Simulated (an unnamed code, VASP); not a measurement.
## NaCa2HO2 (NaH (2) / CaO (4)): VASP beside the unnamed code

Aim: how closely do two programs agree when they are given the same cell, functional and k mesh? The structure shown is the end of the unnamed-code relaxation below.

Program: the unnamed code. Level of theory: plane waves, with VASP 6.6.1 beside it; single point at LDA. Results are calculated unless marked as measured.

## (1) The starting structure

The cell holds 12 atoms: 2 H, 2 Na, 4 O and 4 Ca. Cell: a = 3.422 Å, b = 3.422 Å, c = 13.916 Å, α = 90.0°, β = 90.0°, γ = 90.0°. It derives from  (NaH/CaO). The structure's axis is c.

## (2) the unnamed code: relaxation, LDA

The unnamed code runs on its default PAW (the set named soft_2) files.

This run makes the geometry at which the two programs are then compared.

input.yaml reads:

```yaml
crystal:
  lattice:
    - [3.422, 0.0, 0.0]
    - [0.0, 3.422, 0.0]
    - [0.0, 0.0, 13.9155475695]
  atoms:
    - { symbol: H, position: [0.0, 0.0, 0.0] }
    - { symbol: Na, position: [0.5, 0.5, 0.0] }
    - { symbol: H, position: [0.5, 0.5, 0.1659985106] }
    - { symbol: Na, position: [0.0, 0.0, 0.1659985106] }
    - { symbol: O, position: [0.0, 0.0, 0.3324981382] }
    - { symbol: Ca, position: [0.5, 0.5, 0.3324981382] }
    - { symbol: O, position: [0.5, 0.5, 0.4994988829] }
    - { symbol: Ca, position: [0.0, 0.0, 0.4994988829] }
    - { symbol: O, position: [0.0, 0.0, 0.6664996276] }
    - { symbol: Ca, position: [0.5, 0.5, 0.6664996276] }
    - { symbol: O, position: [0.5, 0.5, 0.8335003724] }
    - { symbol: Ca, position: [0.0, 0.0, 0.8335003724] }
kpoints:
  mp_grid: { grid: [8, 8, 2] }
scf:
  occupations: { method: fixed }
  max_iter: 120
hamiltonian:
  xc: lda
output:
  eigenvalues: false
  forces: true
relax:
  f_tol: 0.02
  max_steps: 40
```

Run with:

```sh
$ dft run input.yaml --threads 4 --pin off --max-ram 10240MiB --backend cpu --events-out ev --progress --plain --runs-dir out
```

Numbers of over 12 decimals in the logs are rounded to 6 here.

The program printed:

```text
settings of this run that can trade accuracy for cost: output.eigenvalues: false. Do not mix this run's numbers with those of runs without the same settings; the input reference describes each key
Engine: dft, aarch64-unknown-linux-gnu
Pseudopotentials: kind: paw
Pseudopotential: H, paw, valence charge 1, recommended cutoff 420 eV (normal), H.paw
Pseudopotential: Na, paw, valence charge 9, recommended cutoff 420 eV (normal), Na.paw
Pseudopotential: O, paw, valence charge 6, recommended cutoff 420 eV (normal), O.paw
Pseudopotential: Ca, paw, valence charge 10, recommended cutoff 420 eV (normal), Ca.paw
Functional definition: SPW92
  exchange = slater_x
  correlation = pw_c
Crystal: 12 atoms, lattice volume = 162.952 Å³
Basis set: ecut = 420 eV, 3195 PW (Γ)
Bands: 54, of which v1, the nominal top of the filled ones, is band 42 counted from 1 (41 counted from 0)
Symmetry: 16 space group operations
Space group: P4/nmm (ITA 129), of the structure as read, at distance tolerance 5.5e-5 Å
k-points: 30 of 128
Non-local potential: H, projectors of the file, l = 0: 2, l = 1: 1
Non-local potential: Na, projectors of the file, l = 0: 3, l = 1: 2, l = 2: 1
Non-local potential: O, projectors of the file, l = 0: 2, l = 1: 2, l = 2: 1
Non-local potential: Ca, projectors of the file, l = 0: 3, l = 1: 2, l = 2: 2
PAW form: soft (Blöchl's): semilocal exchange-correlation on the pseudo side does not see the compensation charge
PAW frozen core: Na, regenerated for the run's functional, and the local potential with it (the file was generated under x = pbe(κ = 0.804, μ = 0.219515), c = pbe(β = 0.066725))
PAW frozen core: O, regenerated for the run's functional, and the local potential with it (the file was generated under x = pbe(κ = 0.804, μ = 0.219515), c = pbe(β = 0.066725))
PAW frozen core: Ca, regenerated for the run's functional, and the local potential with it (the file was generated under x = pbe(κ = 0.804, μ = 0.219515), c = pbe(β = 0.066725))
PAW one-centre angular grid: H, 110 points (default); XC on 64 Gauss nodes
PAW one-centre angular grid: Na, 110 points (default); XC on 64 Gauss nodes
PAW one-centre angular grid: O, 110 points (default); XC on 64 Gauss nodes
PAW one-centre angular grid: Ca, 110 points (default); XC on 64 Gauss nodes
Initial density: superposition of atomic densities (neutral atoms: chi_scale 0, normalization atom), corrected by the library's trained network
Initial wavefunctions: pseudopotential atomic-orbital guess
Functional: x = slater, c = lda
SCF iter   1: F=—  HF=-12291.573254 eV  |F-HF|=—  |Δ(HF+E_count)|=         —  Δρ=1.52e-2  dr2=4.13e-1  ethr=1.77e-3  ⟨swp⟩=5.3  Hψ=6142  notcnv=0  defer=271
preconditioner: auto → Resta (q_TF=auto, 2.443 Å⁻¹)  ε∞=2.8  [insulator: Δε(μ)=2.911 eV  Ē_g=18.187 eV  n_scr=38 (ndim 8)  ℏωp=24.7 eV  f_vac=0.006  ε∞_Penn≈2.8]
SCF iter   2: F=—  HF=-12291.470533 eV  |F-HF|=—  |Δ(HF+E_count)|=   1.03e-1  Δρ=6.84e-3  dr2=6.40e-2  ethr=4.91e-4  ⟨swp⟩=2.3  Hψ=2412  notcnv=0  defer=290
SCF iter   3: F=—  HF=-12291.454571 eV  |F-HF|=—  |Δ(HF+E_count)|=   1.60e-2  Δρ=2.61e-3  dr2=1.36e-2  ethr=7.62e-5  ⟨swp⟩=2.5  Hψ=2055  notcnv=0  defer=210
automatic band count: iteration 3 solves 51 bands in place of 54: the levels show a gap, and the empty bands left out lie too high to hold charge; the band table lists the bands solved (type scf.n_extra_bands for more)
SCF iter   4: F=—  HF=-12291.451191 eV  |F-HF|=—  |Δ(HF+E_count)|=   3.38e-3  Δρ=1.20e-3  dr2=3.08e-3  ethr=1.62e-5  ⟨swp⟩=2.2  Hψ=1981  notcnv=0  defer=210
SCF iter   5: F=—  HF=-12291.450289 eV  |F-HF|=—  |Δ(HF+E_count)|=   9.01e-4  Δρ=4.44e-4  dr2=3.54e-4  ethr=3.67e-6  ⟨swp⟩=2.5  Hψ=1938  notcnv=0  defer=180
automatic band count: iteration 5 solves 50 bands in place of 51: the levels show a gap, and the empty bands left out lie too high to hold charge; the band table lists the bands solved (type scf.n_extra_bands for more)
SCF iter   6: F=—  HF=-12291.450202 eV  |F-HF|=—  |Δ(HF+E_count)|=   8.73e-5  Δρ=1.06e-4  dr2=1.89e-5  ethr=4.21e-7  ⟨swp⟩=2.0  Hψ=1960  notcnv=0  defer=180
SCF iter   7: F=-12291.450200 eV  HF=-12291.450200 eV  |F-HF|=6.91e-9  |Δ(HF+E_count)|=   1.79e-6  Δρ=2.55e-5  dr2=8.92e-7  ethr=1.19e-8  ⟨swp⟩=3.9  Hψ=4278  notcnv=0
SCF 1 converged in 7 iterations: F = -12291.450200 eV  dr2 = 8.92e-7
  greatest PAW one-centre occupation: 0.999 electrons in one spin orbital (limit 2), on the Na atom at site 3 (counted from 0), in its partial waves of l = 0
relax step   1: F+E_penalty+E_count = -12291.45020021 eV  Δ(F+E_penalty+E_count) = +0.000e0 eV  max|allowed force component| = 1.859e-1 eV/Å  Δτ_max = 0.0000 Å  (7 SCF iters, dr2 threshold 1.00e-5 eV, accepted)
[...]
relax step   2: F+E_penalty+E_count = -12291.43494326 eV  Δ(F+E_penalty+E_count) = +1.526e-2 eV  max|allowed force component| = 2.880e-1 eV/Å  Δτ_max = 0.1001 Å  (6 SCF iters, dr2 threshold 2.16e-6 eV, rejected (line search))
[...]
relax step   3: F+E_penalty+E_count = -12291.45965396 eV  Δ(F+E_penalty+E_count) = -9.454e-3 eV  max|allowed force component| = 9.468e-2 eV/Å  Δτ_max = 0.0262 Å  (7 SCF iters, accepted)
[...]
relax step   4: F+E_penalty+E_count = -12291.45991873 eV  Δ(F+E_penalty+E_count) = -2.648e-4 eV  max|allowed force component| = 7.672e-2 eV/Å  Δτ_max = 0.0169 Å  (5 SCF iters, dr2 threshold 5.60e-7 eV, accepted)
[...]
relax step   5: F+E_penalty+E_count = -12291.46098667 eV  Δ(F+E_penalty+E_count) = -1.068e-3 eV  max|allowed force component| = 3.673e-3 eV/Å  Δτ_max = 0.0053 Å  (5 SCF iters, dr2 threshold 1.53e-6 eV, accepted)
[...]
relax step   6: F+E_penalty+E_count = -12291.46098669 eV  Δ(F+E_penalty+E_count) = -2.278e-8 eV  max|allowed force component| = 3.650e-3 eV/Å  Δτ_max = 0.0000 Å  (2 SCF iters, accepted)
SCF converged after 2 iterations
Free energy (F): -12291.460987 eV
Harris-Foulkes:  -12291.460987 eV  (|F-HF|=2.06e-8)
Internal energy: -12291.460987 eV  (E = F + TS)
E sigma→0 (E₀):  -12291.460987 eV
Fermi energy:    5.373407 eV
--- Per-component energies (eV) ---
  E_band       = -904.549975
  E_kinetic    = 2083.539729
  E_local      = -7454.475995  (includes V_loc(G=0)·N_el)
  E_nonlocal   = 703.377704
  E_hartree    = 2719.906546
  E_xc         = -932.617407
  E_vxc        = -1185.526956  (∫ρ·V_xc dr)
  E_paw        = -4342.753304  (= ΣΔE_a)
  E_vpaw       = -491.285334  (= ΣTr[D̂ρ^β])
  E_aug_tail   = 0.007750  (compensation charges beyond the density's cutoff)
  E_ewald      = -5070.248138
  E_core_change = 1.802129  (= ΣΔE_core)
  E_smearing   = -0.000000  (= −TS)
  E_closure    = -0.000000  (closes the sum)
  Σ components = -12291.460987   (vs F -12291.460987, Δ=0.00e0)
--- Forces (eV/Å), atoms counted from 1 ---
  atom   1  H      0.00000000     0.00000000     0.00069841
  atom   2  Na    -0.00000000     0.00000000    -0.00312864
  atom   3  H      0.00000000     0.00000000    -0.00069841
  atom   4  Na    -0.00000000     0.00000000     0.00312864
  atom   5  O      0.00000000     0.00000000    -0.00066930
  atom   6  Ca     0.00000000     0.00000000    -0.00274820
  atom   7  O      0.00000000     0.00000000    -0.00229175
  atom   8  Ca    -0.00000000    -0.00000000     0.00364955
  atom   9  O      0.00000000     0.00000000     0.00229175
  atom  10  Ca     0.00000000     0.00000000    -0.00364955
  atom  11  O      0.00000000     0.00000000     0.00066930
  atom  12  Ca     0.00000000     0.00000000     0.00274820
  max |Σ_I F_I| component: 2.33e-25 eV/Å
--- Relaxed structure (6 steps of the walk, 5 accepted, 0 SCFs on fresh bases) ---
  F+E_penalty+E_count = -12291.46098669 eV   max|allowed force component| = 3.650e-3 eV/Å
  atoms:
    - { symbol: H, position: [0, 0, 0.00176149] }
    - { symbol: Na, position: [0.5, 0.5, -0.000678761] }
    - { symbol: H, position: [0.5, 0.5, 0.164237] }
    - { symbol: Na, position: [0, 0, 0.166677] }
    - { symbol: O, position: [0, 0, 0.334380] }
    - { symbol: Ca, position: [0.5, 0.5, 0.334188] }
    - { symbol: O, position: [0.5, 0.5, 0.499121] }
    - { symbol: Ca, position: [0, 0, 0.499455] }
    - { symbol: O, position: [0, 0, 0.666877] }
    - { symbol: Ca, position: [0.5, 0.5, 0.666543] }
    - { symbol: O, position: [0.5, 0.5, 0.831619] }
    - { symbol: Ca, position: [0, 0, 0.831811] }
settings of this run that can trade accuracy for cost: output.eigenvalues: false. Do not mix this run's numbers with those of runs without the same settings; the input reference describes each key
```

Wall time 13 s (4 threads of Arm Neoverse V1, shared host); peak memory 0.58 GiB.

## (3) VASP: single point, LDA

The same cell, functional (in two slightly different forms) and mesh now go to VASP, with its own data sets and cutoff.

Lines of VASP's logs that name or quote its potential files are left out.

INCAR reads:

```
SYSTEM = NaCa2HO2
PREC = Accurate
ENCUT = 520
EDIFF = 1E-06
NELM = 100
ISMEAR = 0
SIGMA = 0.01
LREAL = .FALSE.
ALGO = Normal
GGA = CA
NBANDS = 52
LORBIT = 11
LWAVE = .FALSE.
LCHARG = .FALSE.
KPAR = 4
ISIF = 2
```

POSCAR reads:

```
NaCa2HO2
1.0
    3.4220000000      0.0000000000      0.0000000000
    0.0000000000      3.4220000000      0.0000000000
    0.0000000000      0.0000000000     13.9155475695
H Na O Ca
2 2 4 4
Direct
    0.0000000000      0.0000000000      0.0017614923
    0.5000000000      0.5000000000      0.1642370183
    0.5000000000      0.5000000000      0.9993212393
    0.0000000000      0.0000000000      0.1666772713
    0.0000000000      0.0000000000      0.3343798094
    0.5000000000      0.5000000000      0.4991211823
    0.0000000000      0.0000000000      0.6668773283
    0.5000000000      0.5000000000      0.8316187012
    0.5000000000      0.5000000000      0.3341875228
    0.0000000000      0.0000000000      0.4994551761
    0.5000000000      0.5000000000      0.6665433345
    0.0000000000      0.0000000000      0.8318109877
```

KPOINTS reads:

```
Automatic mesh
0
Gamma
8 8 2
0 0 0
```

Potentials, in the order of the species: H, Na_pv, O and Ca_sv (LDA family, release 64).

Run with:

```sh
$ mpirun -np 4 vasp_std
```

The program printed:

```text
[banner, memory and clock lines left out]
running    4 mpi-ranks, on    1 nodes
 distrk:  each k-point on    1 cores,    4 groups
 distr:  one band on    1 cores,    1 groups

 POSCAR found type information on POSCAR H NaO Ca
 POSCAR found :  4 types and      12 ions
 LDA part: xc-table for (Slater(with rela. corr.)+CA(PZ))
 , standard interpolation
 POSCAR, INCAR and KPOINTS ok, starting setup
 FFT: planning ... GRIDC
 FFT: planning ... GRID_SOFT
 FFT: planning ... GRID
 WAVECAR not read
 entering main loop
       N       E                     dE             d eps       ncg     rms          rms(c)
DAV:   1     0.991093846003E+03    0.99109E+03   -0.39350E+04  3120   0.164E+03
DAV:   2     0.472142182805E+02   -0.94388E+03   -0.89444E+03  3376   0.495E+02
DAV:   3    -0.689287049147E+02   -0.11614E+03   -0.11458E+03  4328   0.164E+02
DAV:   4    -0.751317568775E+02   -0.62031E+01   -0.61713E+01  4384   0.395E+01
DAV:   5    -0.756701948072E+02   -0.53844E+00   -0.53769E+00  5832   0.847E+00    0.177E+01
DAV:   6    -0.678880030914E+02    0.77822E+01   -0.41169E+01  4544   0.296E+01    0.773E+00
DAV:   7    -0.675799150673E+02    0.30809E+00   -0.52091E+00  4152   0.101E+01    0.394E+00
DAV:   8    -0.673132806755E+02    0.26663E+00   -0.88697E-01  4312   0.465E+00    0.112E+00
DAV:   9    -0.672726890216E+02    0.40592E-01   -0.19481E-01  4640   0.214E+00    0.359E-01
DAV:  10    -0.672677912393E+02    0.48978E-02   -0.30417E-02  4440   0.787E-01    0.136E-01
DAV:  11    -0.672666585790E+02    0.11327E-02   -0.49569E-03  5056   0.427E-01    0.109E-01
DAV:  12    -0.672664772154E+02    0.18136E-03   -0.28620E-03  4000   0.214E-01    0.596E-02
DAV:  13    -0.672663325980E+02    0.14462E-03   -0.63951E-04  4760   0.150E-01    0.161E-02
DAV:  14    -0.672663405796E+02   -0.79816E-05   -0.14956E-04  4160   0.589E-02    0.122E-02
DAV:  15    -0.672663410422E+02   -0.46255E-06   -0.15573E-05  4144   0.184E-02    0.804E-03
DAV:  16    -0.672663401921E+02    0.85010E-06   -0.62709E-06  3272   0.114E-02
   1 F= -.67266340E+02 E0= -.67266340E+02  d E =-.517799E-38
```

(Part 1 of 2 ends here.)

[Lines on the potential files, build, host, timing and source positions are cut from VASP's logs without a mark.]

[Logs are printed without paths, hosts, clocks, repeated set-up lines and the standing remarks that a program may print on its own settings, such as how far it seeks lower states.]

[Hosts, paths, dates, database ids (printed as entryN), source tags and the programs' standing remarks are cut or masked in the printed files.]
